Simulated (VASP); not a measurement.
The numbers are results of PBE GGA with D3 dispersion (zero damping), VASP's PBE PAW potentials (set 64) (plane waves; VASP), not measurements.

VASP input:

INCAR:
```
SYSTEM = Yb
PREC = Accurate
ENCUT = 520
EDIFF = 1E-7
NELM = 100
ALGO = Normal
LREAL = .FALSE.
LASPH = .TRUE.
ISMEAR = 0
SIGMA = 0.05
GGA = PE
IVDW = 11
LMAXMIX = 6
LWAVE = .FALSE.
LCHARG = .FALSE.
ISIF = 2
```

**KPOINTS**
```
Automatic mesh
0
Gamma
9 9 9
0 0 0
```

**POSCAR**
```
Yb
2.6753010
  0.0000000000   1.0000000573   1.0000000573
  1.0000000573   0.0000000000   1.0000000573
  1.0000000573   1.0000000573   0.0000000000
Yb
1
Cartesian
  0.0000000000   0.0000000000   0.0000000000
```

POTCAR, in this order: Yb_2 (PBE.64 set). Program: vasp_std.

The run wrote:

File OUTCAR:
```
 ion  position               nearest neighbor table
   1  0.000  0.000  0.000-
  LATTYP: Found a face centered cubic cell.
 ALAT       =     5.3506023068
 Subroutine PRICEL returns:
 Original cell was already a primitive cell.
 Subroutine GETGRP returns: Found 48 space group operations
The static configuration has the point symmetry O_h .
The dynamic configuration has the point symmetry O_h .
 Subroutine INISYM returns: Found 48 space group operations
 Subroutine IBZKPT returns following result:
 Found     35 irreducible k-points:

 Following reciprocal coordinates:
            Coordinates               Weight
  0.000000  0.000000  0.000000      1.000000
  0.111111  0.000000  0.000000      8.000000
  0.222222  0.000000  0.000000      8.000000
  0.333333  0.000000  0.000000      8.000000
  0.444444  0.000000  0.000000      8.000000
  0.111111  0.111111  0.000000      6.000000
  0.222222  0.111111  0.000000     24.000000
  0.333333  0.111111  0.000000     24.000000
  0.444444  0.111111  0.000000     24.000000
 -0.444444  0.111111  0.000000     24.000000
...
```

File OSZICAR:
```
       N       E                     dE             d eps       ncg     rms          rms(c)
DAV:   1     0.282366027055E+01    0.28237E+01   -0.44833E+03   568   0.867E+02
DAV:   2    -0.141664434891E+01   -0.42403E+01   -0.41546E+01   672   0.497E+01
DAV:   3    -0.144626835058E+01   -0.29624E-01   -0.29624E-01   784   0.491E+00
DAV:   4    -0.144632170539E+01   -0.53355E-04   -0.53355E-04   752   0.173E-01
DAV:   5    -0.144632188843E+01   -0.18304E-06   -0.18302E-06   768   0.688E-03    0.810E+00
DAV:   6    -0.145509622758E+01   -0.87743E-02   -0.10563E-03   696   0.303E-01    0.485E+00
DAV:   7    -0.146023028033E+01   -0.51341E-02   -0.22594E-03   664   0.469E-01    0.473E-02
DAV:   8    -0.146023529863E+01   -0.50183E-05   -0.44668E-05   640   0.666E-02    0.149E-02
DAV:   9    -0.146023708204E+01   -0.17834E-05   -0.64006E-06   752   0.253E-02    0.308E-03
DAV:  10    -0.146023632704E+01    0.75500E-06   -0.18194E-06   632   0.108E-02    0.287E-03
DAV:  11    -0.146023639197E+01   -0.64932E-07   -0.80436E-08   448   0.253E-03
   1 F= -.17178534E+01 E0= -.17178472E+01  d E =-.123705E-04
```

**OUTCAR**
```
------------------------ aborting loop because EDIFF is reached ----------------------------------------
 Edisp (eV)   -0.25762
  FORCE on cell =-STRESS in cart. coord.  units (eV):
  Direction    XX          YY          ZZ          XY          YZ          ZX
  --------------------------------------------------------------------------------------
  Total      -0.05409    -0.05409    -0.05409     0.00000     0.00000    -0.00000
  in kB      -2.26316    -2.26316    -2.26316     0.00000     0.00000    -0.00000
  external pressure =       -2.26 kB  Pullay stress =        0.00 kB
  volume of cell :       38.30
      direct lattice vectors                 reciprocal lattice vectors
     0.000000000  2.675301153  2.675301153    -0.186894847  0.186894847  0.186894847
     2.675301153  0.000000000  2.675301153     0.186894847 -0.186894847  0.186894847
     2.675301153  2.675301153  0.000000000     0.186894847  0.186894847 -0.186894847
 POSITION                                       TOTAL-FORCE (eV/Angst)
 -----------------------------------------------------------------------------------
      0.00000      0.00000      0.00000        -0.000000     -0.000000      0.000000
 -----------------------------------------------------------------------------------
    total drift:                               -0.000000     -0.000000     -0.000000
  FREE ENERGIE OF THE ION-ELECTRON SYSTEM (eV)
  ---------------------------------------------------
  free  energy   TOTEN  =        -1.7178533991 eV

  energy  without entropy=       -1.7178410286  energy(sigma->0) =       -1.71784721
```
(Selected blocks of OUTCAR.)

The potential is for divalent Yb, with the full 4f shell frozen in the core, so the 4f levels are missing from the bands. A full shell carries no magnetic moment.

The crystal is elemental Yb in the fcc structure. This cell is one point of a volume scan, at 1.03 of the reference volume.
